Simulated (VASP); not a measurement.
PbBrF, 12 atoms in the cell. The cell holds a slab with vacuum, 12 atoms: a = 7.573 Å, b = 4.132 Å, c = 15.458 Å, α = 90.00°, β = 90.00°, γ = 89.93°. The cell was built by a generator and needn't be a form met in nature.

```yaml
Program: VASP 6.6.1
Task: single point
Functional: PBE
Potentials_or_basis: VASP PAW PBE potentials, release 64 (Pb_d, F, Br)
Cutoff: 520 eV
k_mesh: 2 × 4 × 1
Occupations: methfessel-paxton, width 0.15 eV
Spin: no spin polarisation
Dipole_correction: no
Further_INCAR_settings: ALGO = Fast; EDIFF = 1e-07; NBANDS = 68
```

Potentials or basis: VASP PAW PBE potentials, release 64 (Pb_d, F, Br).

The run is started by

```bash
$ cat potpaw_PBE.64/Pb_d/POTCAR potpaw_PBE.64/F/POTCAR potpaw_PBE.64/Br/POTCAR > POTCAR
$ mpirun -np 1 vasp_std > vasp.out
```

Hardware: 1 thread of Intel(R) Xeon(R) Platinum 8559C (Emerald Rapids), with other jobs on the host.

Q: Estimate the wall time of this run.

A: It took 8.3 min on 1 thread of Intel(R) Xeon(R) Platinum 8559C (Emerald Rapids), with other jobs on the host, peak memory 0.57 GiB. Counts: scf iterations 22, k points 6.
